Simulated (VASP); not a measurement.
OSZICAR of a VASP run on CsPbI$_{3}$ (cubic perovskite):

File OSZICAR:
```
       N       E                     dE             d eps       ncg     rms          rms(c)
DAV:   1     0.367671306709E+03    0.36767E+03   -0.17969E+04   520   0.145E+03
DAV:   2     0.284871378558E+02   -0.33918E+03   -0.33139E+03   626   0.308E+02
DAV:   3    -0.134370107663E+02   -0.41924E+02   -0.40855E+02   632   0.119E+02
DAV:   4    -0.152297830035E+02   -0.17928E+01   -0.17903E+01   702   0.310E+01
DAV:   5    -0.152917933520E+02   -0.62010E-01   -0.61995E-01   714   0.451E+00    0.378E+00
DAV:   6    -0.150233971482E+02    0.26840E+00   -0.48520E-01   750   0.493E+00    0.249E+00
DAV:   7    -0.149913707690E+02    0.32026E-01   -0.31689E-01   712   0.291E+00    0.940E-01
DAV:   8    -0.149946315592E+02   -0.32608E-02   -0.41449E-02   604   0.174E+00    0.248E-01
DAV:   9    -0.149948977963E+02   -0.26624E-03   -0.61995E-03   682   0.713E-01    0.787E-02
DAV:  10    -0.149947958514E+02    0.10194E-03   -0.82579E-04   624   0.243E-01    0.382E-02
DAV:  11    -0.149948483572E+02   -0.52506E-04   -0.32102E-04   732   0.125E-01    0.411E-02
DAV:  12    -0.149948480262E+02    0.33103E-06   -0.21610E-05   642   0.263E-02    0.266E-02
DAV:  13    -0.149948468265E+02    0.11997E-05   -0.24402E-06   504   0.132E-02    0.115E-02
DAV:  14    -0.149948462032E+02    0.62337E-06   -0.28722E-06   476   0.132E-02
   1 F= -.14994846E+02 E0= -.14994846E+02  d E =-.149948E+02
       N       E                     dE             d eps       ncg     rms          rms(c)
DAV:   1    -0.151261065971E+02   -0.13126E+00   -0.33881E+00   664   0.190E+01    0.178E+00
DAV:   2    -0.150256013171E+02    0.10051E+00   -0.19467E-01   620   0.455E+00    0.710E-01
DAV:   3    -0.150033270925E+02    0.22274E-01   -0.85163E-02   670   0.263E+00    0.285E-01
DAV:   4    -0.150031900162E+02    0.13708E-03   -0.14416E-03   554   0.261E-01    0.238E-01
DAV:   5    -0.150030319262E+02    0.15809E-03   -0.83828E-04   680   0.208E-01    0.511E-02
DAV:   6    -0.150030224807E+02    0.94455E-05   -0.11711E-04   654   0.109E-01    0.927E-03
DAV:   7    -0.150030238768E+02   -0.13961E-05   -0.93207E-06   568   0.216E-02    0.369E-03
DAV:   8    -0.150030245588E+02   -0.68204E-06   -0.62107E-07   394   0.478E-03
   2 F= -.15003025E+02 E0= -.15003025E+02  d E =-.817836E-02
       N       E                     dE             d eps       ncg     rms          rms(c)
DAV:   1    -0.150110265438E+02   -0.80027E-02   -0.20811E-01   654   0.462E+00    0.446E-01
DAV:   2    -0.150047873100E+02    0.62392E-02   -0.12183E-02   628   0.114E+00    0.176E-01
DAV:   3    -0.150034149570E+02    0.13724E-02   -0.52114E-03   664   0.648E-01    0.696E-02
DAV:   4    -0.150034024515E+02    0.12505E-04   -0.90972E-05   556   0.649E-02    0.567E-02
DAV:   5    -0.150033886909E+02    0.13761E-04   -0.51313E-05   682   0.518E-02    0.129E-02
DAV:   6    -0.150033875609E+02    0.11300E-05   -0.64254E-06   556   0.256E-02    0.176E-03
DAV:   7    -0.150033876600E+02   -0.99006E-07   -0.46634E-07   316   0.543E-03
   3 F= -.15003388E+02 E0= -.15003388E+02  d E =-.854146E-02
```

Which electronic solver shows in the log?

It is blocked Davidson (ALGO = Normal, or the opening steps of other solvers). The INCAR had ALGO = Normal.

Can the final energy be trusted as converged?

The run converged. It stopped with EDIFF = 1E-6, NELM = 100, NSW = 60 and EDIFFG = -0.02 after 3 ionic steps (PBEsol GGA, plane waves, VASP's PBE PAW potentials (set 64)). Energy and stress use the plane-wave basis of the starting cell.

The compound is CsPbI3 in the cubic perovskite structure, the ideal cubic form; the compound distorts at low or room temperature. This run relaxes it. Symmetry was kept, so distortions that lower it aren't found. The start is the result of an earlier pass.
